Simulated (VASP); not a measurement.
# YLuN2 (P1) in VASP: single point with PBEsol

Aim: the single point of YLuN2 with PBEsol.

All numbers are computed with VASP 6.6.1; they aren't measurements. Logs are shortened: lines on timing, memory, paths and dates and some standing lists are left out, and cuts for length are marked.

## 1. The cell of the first run

The typed cell holds 32 atoms: a = 6.748 Å, b = 6.748 Å, c = 9.539 Å, α = 90.00°, β = 90.00°, γ = 90.00°.

## 2. Single point, PBEsol

Contents of INCAR:

```
PREC     = Accurate       # precision mode
ENCUT    = 520            # plane-wave cutoff, eV
EDIFF    = 1E-7           # SCF threshold, eV
ISMEAR   = -1             # smearing method
SIGMA    = 0.02           # smearing width, eV
LREAL    = Auto         
LASPH    = True           # aspherical terms in the spheres
NELM     = 80             # most SCF steps
ALGO     = Normal         # electronic algorithm
ISIF     = 2              # what is computed and relaxed
LWAVE    = False          # write WAVECAR
LCHARG   = False          # write CHGCAR
GGA      = PS             # functional
NBANDS   = 206            # bands
KPAR     = 2            
NCORE    = 2
```

Contents of KPOINTS:

```
regular mesh
0
Gamma
  2 2 2
```

Contents of POSCAR:

```
YLuN2
1.0
    6.7480060000      0.0000000000      0.0000000000
    0.0000000000      6.7480060000      0.0000000000
    0.0000000000      0.0000000000      9.5386330000
Y N Lu
8 16 8
Direct
   -0.0004908117      0.0008475096     -0.0004879106
    0.0017065782     -0.0014355352      0.4997729759
   -0.0013101648      0.5006216651     -0.0000007339
   -0.0004259036      0.4997679314      0.5011853376
    0.4970468313      0.0022648172      0.0000109030
    0.4988787799     -0.0005204500      0.5019363886
    0.5031621193      0.4988113526      0.0019223929
    0.4982734159      0.5008389145      0.5011673056
    0.0096441823     -0.0011243321      0.2433900120
    0.2471940600      0.2441507906      0.0032617881
   -0.0054678375     -0.0149770169      0.7463944781
    0.2554766549      0.2513918927      0.5021511992
    0.0091769332      0.4962182903      0.2529257599
    0.2529957739      0.7544661341     -0.0043711714
    0.0050822421      0.4972781589      0.7476907855
    0.2468275814      0.7488194290      0.4985622154
    0.5056269956     -0.0005494957      0.2591641800
    0.7483462522      0.2467774925      0.0003573887
    0.4965699497      0.0019306444      0.7528367010
    0.7522392541      0.2498797423      0.5003154016
    0.4988263200      0.4942442256      0.2482063205
    0.7439676254      0.7550840945      0.0016145919
    0.4983550696      0.4979337600      0.7556535617
    0.7614400461      0.7551043968      0.5065550797
    0.2498601809      0.2468745582      0.2493872025
    0.2487663763      0.2503831502      0.7516379968
    0.2518975235      0.7518597346      0.2498090659
    0.2510756511      0.7478840416      0.7526243016
    0.7491626415      0.2474052335      0.2496258112
    0.7480197854      0.2509289411      0.7496560566
    0.7521756797      0.7508275778      0.2480237996
    0.7483637389      0.7512728945      0.7477808403
```

Potentials or basis: VASP PAW PBE potentials, release 64 (Y_sv, N, Lu).

Launch:

```
cat potpaw_PBE.64/Y_sv/POTCAR potpaw_PBE.64/N/POTCAR potpaw_PBE.64/Lu/POTCAR > POTCAR
mpirun -np 4 vasp_std > vasp.out
```

OUTCAR:

```text
PREC = Accurate
   ENCUT = 520
   EDIFF = 1E-7
   ISMEAR = -1
   LREAL = Auto
   LASPH = True
   NELM = 80
   ISIF = 2
   GGA = PS

 ion  position               nearest neighbor table
   1  1.000  0.001  1.000-   9 2.33  10 2.34  18 2.37  14 2.39  22 2.39  11 2.42  31 3.35  26 3.35
                             5 3.36  25 3.36  29 3.36  28 3.37   3 3.37   3 3.38  30 3.38  27 3.38
   2  0.002  0.999  0.500-  24 2.31  11 2.35  16 2.36  20 2.39  12 2.42   9 2.45   6 3.35  32 3.36
                            27 3.36  25 3.36   4 3.37  31 3.38  29 3.38  26 3.38   4 3.38  28 3.39
   3  0.999  0.501  1.000-  18 2.41  15 2.41  10 2.41  13 2.41  14 2.43  22 2.43   7 3.34  31 3.35
                            28 3.35  26 3.36   1 3.37   1 3.38  30 3.38  29 3.38  25 3.39  27 3.39
   4  1.000  0.500  0.501-  15 2.35  24 2.36  16 2.37  13 2.37  20 2.37  12 2.41  32 3.36  30 3.36
                             8 3.37   2 3.37  26 3.37  28 3.38   2 3.38   8 3.38  31 3.39  29 3.39
   5  0.497  0.002  0.000-  10 2.35  14 2.35  22 2.36  19 2.36  18 2.37  17 2.47  25 3.34  26 3.35
                             7 3.35  27 3.36  28 3.36   1 3.36  29 3.36  30 3.37  31 3.38   1 3.39
   6  0.499  0.999  0.502-  17 2.32  12 2.36  19 2.39  16 2.40  20 2.40  24 2.42  32 3.34   2 3.35
                            30 3.36   8 3.36  27 3.37  26 3.37  28 3.38  25 3.38  29 3.38   8 3.38
   7  0.503  0.499  0.002-  23 2.35  21 2.35  18 2.37  22 2.37  14 2.41  10 2.44   3 3.34  29 3.35
                            31 3.35   5 3.35  30 3.36  28 3.37  27 3.37  25 3.37  26 3.38  32 3.39
   8  0.498  0.501  0.501-  12 2.35  16 2.38  20 2.41  21 2.41  23 2.43  24 2.47  32 3.35  30 3.36
                            28 3.36   6 3.36   4 3.37  27 3.37  26 3.38   4 3.38   6 3.38  25 3.39
   9  0.010  0.999  0.243-   1 2.33  25 2.33  27 2.34  31 2.41  29 2.43   2 2.45
[... 17 lines left out ...]
  26  0.249  0.250  0.752-  15 2.34  19 2.37  23 2.37  12 2.38  10 2.40  11 2.48   5 3.35   1 3.35
                            28 3.36   3 3.36  30 3.37   4 3.37   6 3.37   8 3.38  30 3.38   2 3.38
  27  0.252  0.752  0.250-   9 2.34  16 2.37  13 2.38  17 2.39  21 2.41  14 2.42  25 3.34   5 3.36
                             2 3.36   6 3.37  31 3.37   7 3.37   8 3.37  31 3.38   1 3.38   3 3.39
  28  0.251  0.748  0.753-  14 2.32  11 2.36  15 2.37  23 2.37  19 2.38  16 2.42   3 3.35  32 3.36
                             5 3.36  26 3.36   8 3.36   1 3.37   7 3.37   6 3.38   4 3.38  26 3.39
  29  0.749  0.247  0.250-  17 2.35  21 2.37  18 2.38  20 2.39  13 2.43   9 2.43   7 3.35  31 3.35
                             5 3.36   1 3.36  25 3.37  25 3.38   2 3.38   3 3.38   6 3.38   4 3.39
  30  0.748  0.251  0.750-  23 2.37  20 2.38  19 2.39  18 2.39  15 2.40  11 2.45   6 3.36   8 3.36
                             7 3.36   4 3.36  26 3.37  32 3.37   5 3.37  32 3.38   3 3.38   1 3.38
  31  0.752  0.751  0.248-  22 2.35  17 2.37   9 2.41  21 2.43  13 2.44  24 2.47   3 3.35   7 3.35
                            29 3.35   1 3.35  27 3.37   2 3.38  27 3.38   5 3.38   4 3.39  29 3.40
  32  0.748  0.751  0.748-  11 2.29  24 2.30  19 2.40  23 2.40  22 2.42  15 2.44   6 3.34   8 3.35
                            28 3.36   4 3.36   2 3.36  30 3.37  30 3.38   1 3.39   3 3.39  28 3.39

  LATTYP: Found a simple tetragonal cell.
 ALAT       =     6.7480060000
 C/A-ratio  =     1.4135483875

  Lattice vectors:

[... 191 lines left out ...]
   IMIX   =      4    mixing-type and parameters
     AMIX     =   0.40;   BMIX     =  1.00
     AMIX_MAG =   1.60;   BMIX_MAG =  1.00
  volume/ion in A,a.u.               =      13.57        91.60
  Fermi-wavevector in a.u.,A,eV,Ry     =   1.549096  2.927368 32.649892  2.399699
  Thomas-Fermi vector in A             =   2.653952
   LORBIT       =      0    0 simple, 1 ext, 2 COOP (PROOUT), +10 PAW based schemes
   GGA     = PS    functional components
   LHFCALC =     F    Hartree Fock is set to
   AEXX    =    0.0000 exact exchange contribution
   IVDW    =     0    specifies the selected vdW correction
   LEPSILON=     F    determine dielectric tensor
   LRPA    =     F    only Hartree local field effects (RPA)
 non-spin polarized calculation
  energy-cutoff  :      520.00
  volume of cell :      434.35
 maximum number of plane-waves:     11748
   NGX = 25   NGY = 25   NGZ = 35

 number of electron     368.0000070 magnetization

 Free energy of the ion-electron system (eV)
  ---------------------------------------------------
  ext. energy  EPLUGINS =         0.00000000
  ---------------------------------------------------
  free energy    TOTEN  =      -291.12197675 eV

  energy without entropy =     -291.11756319  energy(sigma->0) =     -291.11976997

 E-fermi :   3.8980     XC(G=0): -12.2212

 val. band max:        3.8567972920   @ k =   0.0000   0.0000   0.0000
 cond. band min:       3.9475650286   @ k =   0.0000   0.0000   0.0000
 fundamental gap:      0.0907677366
 Fermi energy:         3.8979963101

 k-point     1 :       0.0000    0.0000    0.0000
  band No.  band energies     occupation
      1     -50.6928      2.00000
      2     -50.5944      2.00000
      3     -50.5824      2.00000
      4     -50.5429      2.00000
      5     -50.5413      2.00000
      6     -50.4572      2.00000
[... 1581 lines left out ...]
    195       8.1712      0.00000
    196       8.1932      0.00000
 [bands above 196 left out]

------------------------ aborting loop because EDIFF is reached ----------------------------------------

  FORCE on cell =-STRESS in cart. coord.  units (eV):
  Direction    XX          YY          ZZ          XY          YZ          ZX
  --------------------------------------------------------------------------------------
  -------------------------------------------------------------------------------------
  Total        5.5151191      5.4907755      4.5959584      0.2477485      0.0909850      0.0262439
  in kB       20.3436287     20.2538323     16.9531189      0.9138703      0.3356164      0.0968058
  external PRESSURE =      19.1835267 kB  Pullay stress =       0.0000000 kB

 VOLUME and BASIS-vectors are now :
 -----------------------------------------------------------------------------
  energy-cutoff  :      520.00
  volume of cell :      434.35
      direct lattice vectors                 reciprocal lattice vectors
     6.748006000  0.000000000  0.000000000     0.148191925  0.000000000  0.000000000
     0.000000000  6.748006000  0.000000000     0.000000000  0.148191925  0.000000000
     0.000000000  0.000000000  9.538633000     0.000000000  0.000000000  0.104836825

 POSITION                                       TOTAL-FORCE (eV/Angst)
 -----------------------------------------------------------------------------------
      6.74469      0.00572      9.53398         0.011767     -0.208565     -0.204789
      0.01152      6.73832      4.76715         0.005330      0.075961      0.170870
      6.73917      3.37820      9.53863         0.225447     -0.103865     -0.040703
      6.74513      3.37244      4.78062         0.098878     -0.176922     -0.253512
      3.35407      0.01528      0.00010         0.203222     -0.324185     -0.087864
      3.36644      6.74449      4.78779         0.068275      0.023126     -0.014290
[... 24 lines left out ...]
      5.07569      5.06659      2.36581        -0.104756      0.096157      0.148052
      5.04996      5.06959      7.13281         0.182548      0.226821      0.231420
 -----------------------------------------------------------------------------------
    total drift:                                0.002342     -0.001116     -0.001754

  FREE ENERGIE OF THE ION-ELECTRON SYSTEM (eV)
  ---------------------------------------------------
  free  energy   TOTEN  =      -291.1219767528 eV

  energy  without entropy=     -291.1175631910  energy(sigma->0) =     -291.11976997
```

OSZICAR:

```text
N       E                     dE             d eps       ncg     rms          rms(c)
DAV:   1     0.993213408853E+04    0.99321E+04   -0.75715E+04  4734   0.518E+03
DAV:   2     0.271189359591E+04   -0.72202E+04   -0.68025E+04  3912   0.161E+03
DAV:   3     0.317616036033E+03   -0.23943E+04   -0.22982E+04  3408   0.489E+02
DAV:   4    -0.258608727232E+03   -0.57622E+03   -0.53847E+03  3930   0.194E+02
[... 18 lines left out ...]
DAV:  23    -0.291121976480E+03   -0.30600E-06   -0.26843E-06  4088   0.413E-02    0.726E-03
DAV:  24    -0.291121976460E+03    0.20111E-07   -0.14800E-06  3808   0.352E-02    0.432E-03
DAV:  25    -0.291121976426E+03    0.33644E-07   -0.11040E-06  3576   0.227E-02    0.226E-03
DAV:  26    -0.291121976718E+03   -0.29226E-06   -0.31786E-06  3224   0.731E-03    0.155E-03
DAV:  27    -0.291121976753E+03   -0.34634E-07   -0.52713E-07  2656   0.385E-03
   1 F= -.29112198E+03 E0= -.29111977E+03  d E =-.441356E-02
```

stdout:

```text
POSCAR found type information on POSCAR Y N Lu
 POSCAR found :  3 types and      32 ions
 scaLAPACK will be used
 -----------------------------------------------------------------------------
|                                                                             |
|                                                                             |
|     You enforced a specific xc type in the INCAR file but a different       |
|     I HOPE YOU KNOW WHAT YOU ARE DOING!                                     |
|                                                                             |
 -----------------------------------------------------------------------------

 LDA part: xc-table for (Slater+PW92), standard interpolation
 POSCAR, INCAR and KPOINTS ok, starting setup
 FFT: planning ... GRIDC
 FFT: planning ... GRID_SOFT
 FFT: planning ... GRID
 WAVECAR not read
 entering main loop
```

Wall time 11 min (4 MPI ranks of Intel Xeon Platinum 8259CL at 2.50GHz (Skylake/Cascade Lake), shared host); peak memory 0.46 GiB.

What came out:

```yaml
Free_energy: -291.1220 eV
Pressure: 1.9 GPa
Largest_force: 0.970 eV/Å
Band_gap_on_the_k_mesh: 0.09 eV
```

Forces in eV/Å, atoms in the order of the input:
```
Y    0.012 -0.209 -0.205
Y    0.005  0.076  0.171
Y    0.225 -0.104 -0.041
Y    0.099 -0.177 -0.254
Y    0.203 -0.324 -0.088
Y    0.068  0.023 -0.014
Y   -0.272  0.181 -0.057
Y    0.098 -0.189 -0.097
N   -0.426 -0.320  0.483
N   -0.092  0.513 -0.104
N    0.250  0.598  0.266
N   -0.165 -0.052  0.186
N   -0.279  0.144 -0.315
N   -0.255 -0.325  0.268
N   -0.225 -0.239  0.603
N    0.561  0.193 -0.081
N    0.168 -0.236 -0.656
N    0.181  0.483 -0.127
N    0.272 -0.207 -0.076
N   -0.105  0.225 -0.079
N    0.452  0.141  0.184
N    0.304 -0.484  0.300
N    0.096 -0.307 -0.620
N   -0.812 -0.380 -0.370
Lu  -0.027  0.477  0.103
Lu   0.090  0.089 -0.247
Lu  -0.179 -0.266  0.143
Lu  -0.279  0.220 -0.071
Lu  -0.034  0.220  0.342
Lu  -0.012 -0.087  0.068
Lu  -0.105  0.096  0.148
Lu   0.183  0.227  0.231
```

Stress tensor (GPa, compression positive):
```
2.03 0.09 0.01
0.09 2.03 0.03
0.01 0.03 1.70
```

Caveat: the k points lie up to 0.47 Å⁻¹ apart; the atoms stand as in a frame of molecular dynamics; semilocal functionals underestimate gaps, and a narrow one can read as zero; the PAW data sets were made with another functional, which shifts forces and pressure a little; spin-orbit coupling is left out, which moves the levels of the heavy elements. A k mesh can miss the band edges.
